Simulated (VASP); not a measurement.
Method: LDA (Ceperley-Alder, Perdew-Zunger), VASP's LDA PAW potentials (set 64) (plane waves; VASP 6.6.1).

VASP ran on this input.

### INCAR
```
! general
SYSTEM   =  CdF2
PREC     =  Accurate
ENCUT    =  620   ! plane-wave cut-off (eV)
LREAL    =  F   ! projection in real space or not
LASPH    =  T

! electronic loop
EDIFF    =  1E-6
NELM     =  100
ALGO     =  Normal   ! blocked Davidson
LMAXMIX  =  4

! smearing
ISMEAR   =  0   ! Gaussian
SIGMA    =  0.05

! ions
IBRION   =  2
NSW      =  40   ! most ionic steps
ISIF     =  3
EDIFFG   =  -0.02   ! ionic stop
PSTRESS  =  300

! output
LWAVE    =  F
LCHARG   =  F
```

**KPOINTS**
```
Automatic mesh
0
Gamma
8 8 8
0 0 0
```

**POSCAR**
```
CdF2
1
    0.0000000000     2.5194584290     2.5194584290
    2.5194584290     0.0000000000     2.5194584290
    2.5194584290     2.5194584290    -0.0000000000
Cd F
1 2
Direct
  0.0000000000   0.0000000000   0.0000000000
  0.2500000000   0.2500000000   0.2500000000
  0.7500000000   0.7500000000   0.7500000000
```

POTCAR, in this order: Cd F (LDA.64 set). Program: vasp_std.

The resulting files:

OSZICAR:
```
       N       E                     dE             d eps       ncg     rms          rms(c)
DAV:   1     0.225964236835E+03    0.22596E+03   -0.18118E+04  1010   0.185E+03
DAV:   2    -0.475200293051E+01   -0.23072E+03   -0.22365E+03  1071   0.426E+02
DAV:   3    -0.136687508947E+02   -0.89167E+01   -0.88999E+01  1105   0.944E+01
DAV:   4    -0.137130101702E+02   -0.44259E-01   -0.44252E-01  1121   0.650E+00
DAV:   5    -0.137131714947E+02   -0.16132E-03   -0.16132E-03  1107   0.355E-01    0.156E+01
DAV:   6    -0.122982589209E+02    0.14149E+01   -0.41601E+00  1311   0.364E+01    0.116E+01
DAV:   7    -0.123020152609E+02   -0.37563E-02   -0.59380E-01   996   0.879E+00    0.654E+00
DAV:   8    -0.122864644857E+02    0.15551E-01   -0.83857E-02   997   0.357E+00    0.494E-01
DAV:   9    -0.122817691089E+02    0.46954E-02   -0.21194E-02  1242   0.254E+00    0.106E-01
DAV:  10    -0.122819573891E+02   -0.18828E-03   -0.17257E-03   999   0.432E-01    0.530E-02
DAV:  11    -0.122819611147E+02   -0.37257E-05   -0.81060E-05  1040   0.101E-01    0.231E-02
DAV:  12    -0.122819632284E+02   -0.21137E-05   -0.25687E-05  1027   0.621E-02    0.127E-02
DAV:  13    -0.122819612327E+02    0.19957E-05   -0.50363E-06   926   0.349E-02    0.407E-03
DAV:  14    -0.122819611090E+02    0.12372E-06   -0.14521E-06   545   0.134E-02
   1 F= -.62928515E+01 E0= -.62928515E+01  d E =-.629285E+01
```

### OUTCAR
```
------------------------ aborting loop because EDIFF is reached ----------------------------------------
  FORCE on cell =-STRESS in cart. coord.  units (eV):
  Direction    XX          YY          ZZ          XY          YZ          ZX
  --------------------------------------------------------------------------------------
  Total        5.9668849      5.9668849      5.9668849     -0.0000000      0.0000000     -0.0000000
  in kB      298.8867451    298.8867451    298.8867451     -0.0000000      0.0000000     -0.0000000
  external PRESSURE =      -1.1132549 kB  Pullay stress =     300.0000000 kB
  volume of cell :       31.99
      direct lattice vectors                 reciprocal lattice vectors
     0.000000000  2.519458429  2.519458429    -0.198455348  0.198455348  0.198455348
     2.519458429  0.000000000  2.519458429     0.198455348 -0.198455348  0.198455348
     2.519458429  2.519458429  0.000000000     0.198455348  0.198455348 -0.198455348
 POSITION                                       TOTAL-FORCE (eV/Angst)
 -----------------------------------------------------------------------------------
      0.00000      0.00000      0.00000        -0.000000      0.000000      0.000000
      1.25973      1.25973      1.25973         0.000000      0.000000     -0.000000
      3.77919      3.77919      3.77919        -0.000000     -0.000000     -0.000000
 -----------------------------------------------------------------------------------
    total drift:                                0.000000     -0.000000      0.000000
  FREE ENERGIE OF THE ION-ELECTRON SYSTEM (eV)
  ---------------------------------------------------
  free  energy   TOTEN  =       -12.2819611090 eV

  energy  without entropy=      -12.2819611090  energy(sigma->0) =      -12.28196111
  enthalpy is  TOTEN    =        -6.2928515365 eV   P V=        5.9891095724

 reached required accuracy - stopping structural energy minimisation
```
(Selected blocks of OUTCAR.)

### OUTCAR
```
 val. band max:        0.1850014016   @ k =  -0.2500   0.5000   0.2500

 cond. band min:       3.7065652491   @ k =   0.0000   0.0000   0.0000


 Fermi energy:         0.5077747114

 k-point     1 :       0.0000    0.0000    0.0000
  band No.  band energies     occupation
      1     -21.6975      2.00000
      2     -19.7822      2.00000
      3      -6.5284      2.00000
      4      -6.5284      2.00000
      5      -6.5284      2.00000
      6      -4.1620      2.00000
      7      -4.1620      2.00000
      8      -1.4814      2.00000
      9      -1.4814      2.00000
     10      -1.4814      2.00000
     11       0.0279      2.00000
     12       0.0279      2.00000
     13       0.0279      2.00000
     14       3.7066      0.00000
     15      13.3034      0.00000
     16      13.3034      0.00000
     17      13.3034      0.00000

 k-point     2 :       0.1250    0.0000    0.0000
  band No.  band energies     occupation
      1     -21.6123      2.00000
      2     -19.8665      2.00000
      3      -6.4356      2.00000
      4      -6.4356      2.00000
      5      -6.2645      2.00000
      6      -4.2193      2.00000
      7      -4.2193      2.00000
      8      -2.0048      2.00000
      9      -1.5488      2.00000
     10      -1.5488      2.00000
     11      -0.2186      2.00000
     12      -0.0171      2.00000
     13      -0.0171      2.00000
     14       4.3726      0.00000
     15      12.5781      0.00000
     16      13.6324      0.00000
     17      13.6324      0.00000

 k-point     3 :       0.2500    0.0000    0.0000
  band No.  band energies     occupation
      1     -21.3816      2.00000
      2     -20.0868      2.00000
      3      -6.2122      2.00000
      4      -6.2122      2.00000
      5      -5.5457      2.00000
      6      -4.2894      2.00000
      7      -4.2894      2.00000
      8      -2.9259      2.00000
      9      -1.8435      2.00000
     10      -1.8435      2.00000
     11      -1.0215      2.00000
...
```

The compound is CdF2, held by symmetry in the fluorite structure, its phase at ambient pressure. Under strong compression CdF2 turns to the denser cotunnite structure, which was not run here. It was relaxed first under an external pressure of 30 GPa.
